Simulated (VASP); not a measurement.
Data:

```
CELL_PARAMETERS angstrom
      3.69295     0.00000     0.00000
      0.00000     5.22262     0.00000
      0.00000     0.00000    26.14409
ATOMIC_POSITIONS crystal
  Mg 0.00000 0.00000 0.32343
  Mg 0.50000 0.50000 0.39406
  Mg 0.00000 0.00000 0.46469
  Mg 0.50000 0.50000 0.53531
  Mg 0.00000 0.00000 0.60594
  Mg 0.50000 0.50000 0.67657
  S  0.50000 0.00000 0.39406
  S  0.00000 0.50000 0.32343
  S  0.50000 0.00000 0.53531
  S  0.00000 0.50000 0.46469
  S  0.50000 0.00000 0.67657
  S  0.00000 0.50000 0.60594
```

These are PBE GGA, VASP's PBE PAW potentials (set 64) (plane waves; VASP) values and carry that method's errors. Numerical set-up: PREC = Normal, EDIFF = 1E-5, 400 eV cut-off, 6×4×1 Γ-centred mesh, Gaussian smearing of 0.050 eV, potentials Mg S.

The ions are relaxed. Which structure does the run end with?

```
CELL_PARAMETERS angstrom
      3.69295     0.00000     0.00000
      0.00000     5.22262     0.00000
      0.00000     0.00000    26.14409
ATOMIC_POSITIONS crystal
  Mg 0.00000 0.00000 0.33398
  Mg 0.50000 0.50000 0.38556
  Mg 0.00000 0.00000 0.46970
  Mg 0.50000 0.50000 0.53030
  Mg 0.00000 0.00000 0.61444
  Mg 0.50000 0.50000 0.66602
  S  0.50000 0.00000 0.39538
  S  0.00000 0.50000 0.32031
  S  0.50000 0.00000 0.53680
  S  0.00000 0.50000 0.46320
  S  0.50000 0.00000 0.67969
  S  0.00000 0.50000 0.60462
```

How much energy does the relaxation gain?

The energy (σ→0) changes by -37.4 meV/atom, in 9 ionic steps.

The cell is a thin slab with vacuum, built from MgS (rock salt): (110) face.
